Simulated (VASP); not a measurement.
Computed with PW91 GGA, VASP's PBE PAW potentials (set 64) (plane waves; VASP).

Input for VASP

INCAR:
```
SYSTEM = NbN
PREC = Accurate
ENCUT = 520
EDIFF = 1E-6
NELM = 100
ALGO = Normal
LREAL = .FALSE.
LASPH = .TRUE.
ISMEAR = 1
SIGMA = 0.1
GGA = 91
LMAXMIX = 4
LWAVE = .FALSE.
LCHARG = .FALSE.
IBRION = 2
ISIF = 3
NSW = 60
EDIFFG = -0.01
```

### POSCAR
```
NbN
1.0
  0.0000000000   2.2115797224   2.2115797224
  2.2115797224   0.0000000000   2.2115797224
  2.2115797224   2.2115797224   0.0000000000
Nb N
1 1
Cart
  0.0000000000   0.0000000000   0.0000000000
  2.2115797224   2.2115797224   2.2115797224
```

KPOINTS:
```
Automatic mesh
0
Gamma
13 13 13
0 0 0
```

POTCAR, in this order: Nb_sv N (PBE.64 set). Program: vasp_std.

The run wrote:

File OSZICAR:
```
       N       E                     dE             d eps       ncg     rms          rms(c)
DAV:   1     0.170051568054E+03    0.17005E+03   -0.10510E+04  2184   0.146E+03
DAV:   2    -0.136176507226E+02   -0.18367E+03   -0.17763E+03  2570   0.498E+02
DAV:   3    -0.235544188636E+02   -0.99368E+01   -0.94297E+01  3043   0.990E+01
DAV:   4    -0.241429731000E+02   -0.58855E+00   -0.58247E+00  3393   0.237E+01
DAV:   5    -0.241650430185E+02   -0.22070E-01   -0.22065E-01  3164   0.335E+00    0.128E+01
DAV:   6    -0.207627517188E+02    0.34023E+01   -0.16549E+01  3496   0.390E+01    0.462E+00
DAV:   7    -0.205973128726E+02    0.16544E+00   -0.92672E-01  3238   0.107E+01    0.268E+00
DAV:   8    -0.205822342526E+02    0.15079E-01   -0.18364E-01  3087   0.474E+00    0.805E-01
DAV:   9    -0.205788882643E+02    0.33460E-02   -0.31318E-02  3059   0.196E+00    0.454E-01
DAV:  10    -0.205790084774E+02   -0.12021E-03   -0.20463E-03  3301   0.566E-01    0.151E-01
DAV:  11    -0.205789070512E+02    0.10143E-03   -0.70134E-04  3004   0.273E-01    0.431E-02
DAV:  12    -0.205789042010E+02    0.28501E-05   -0.43072E-05  2778   0.756E-02    0.749E-03
DAV:  13    -0.205789041676E+02    0.33387E-07   -0.32570E-06  2460   0.247E-02
   1 F= -.20578904E+02 E0= -.20579100E+02  d E =-.205789E+02
```

### OUTCAR
```
------------------------ aborting loop because EDIFF is reached ----------------------------------------
  FORCE on cell =-STRESS in cart. coord.  units (eV):
  Direction    XX          YY          ZZ          XY          YZ          ZX
  --------------------------------------------------------------------------------------
  Total       -0.0155245     -0.0155245     -0.0155245      0.0000000      0.0000000      0.0000000
  in kB       -1.1497135     -1.1497135     -1.1497135      0.0000000      0.0000000      0.0000000
  external PRESSURE =      -1.1497135 kB  Pullay stress =       0.0000000 kB
  volume of cell :       21.63
      direct lattice vectors                 reciprocal lattice vectors
     0.000000000  2.211579722  2.211579722    -0.226082738  0.226082738  0.226082738
     2.211579722  0.000000000  2.211579722     0.226082738 -0.226082738  0.226082738
     2.211579722  2.211579722  0.000000000     0.226082738  0.226082738 -0.226082738
  FREE ENERGIE OF THE ION-ELECTRON SYSTEM (eV)
  ---------------------------------------------------
  free  energy   TOTEN  =       -20.5789041676 eV

  energy  without entropy=      -20.5794920759  energy(sigma->0) =      -20.57910014

 reached required accuracy - stopping structural energy minimisation
```
(Selected blocks of OUTCAR.)

The compound is NbN in the rock salt structure, the cubic δ form, which competes with hexagonal ones. It was relaxed first. The start is the result of an earlier pass. VASP warned that the highest band is occupied, so more bands are needed.
